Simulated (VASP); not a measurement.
The cell holds one WSe2 (2H layered) bilayer, with vacuum along c. Ionisation potential and electron affinity count from the cell's own band edges, surface states included.

Given:

```xyz
6
Lattice="3.3170 0.0000 0.0000 -1.6585 2.8726 0.0000 0.0000 0.0000 27.2136" Properties=species:S:1:pos:R:3 pbc="T T T"
W      1.6585     0.9575    10.1865
W      0.0000     1.9151    17.0271
Se     0.0000     1.9151    11.8501
Se     0.0000     1.9151     8.5246
Se     1.6585     0.9575    18.6890
Se     1.6585     0.9575    15.3635
```

The numbers are results of r2SCAN meta-GGA, VASP's PBE PAW potentials (set 64) (plane waves; VASP), not measurements. Settings: 400 eV cut-off, 12×12×1 Γ-centred mesh, Gaussian smearing of 0.050 eV, potentials W_sv Se.

Unless said otherwise, spin-orbit coupling is left out, though it shifts the bands of the heavy elements here. No dispersion correction is added to r2SCAN, so the layers bind too weakly and the energy to cut them apart comes out too low.

Problem. Predict its energy to cut it from the bulk, per area, ionisation potential, electron affinity, band gap (on the k-mesh).

Solution. 
```json
{
  "energy_to_cut_it_from_the_bulk_per_area": "4.8 meV/Å²",
  "ionisation_potential": "5.27 eV",
  "electron_affinity": "3.69 eV",
  "band gap (on the k-mesh)": "1.58 eV"
}
```

The cell is a sheet with vacuum, built from WSe2 (2H layered).
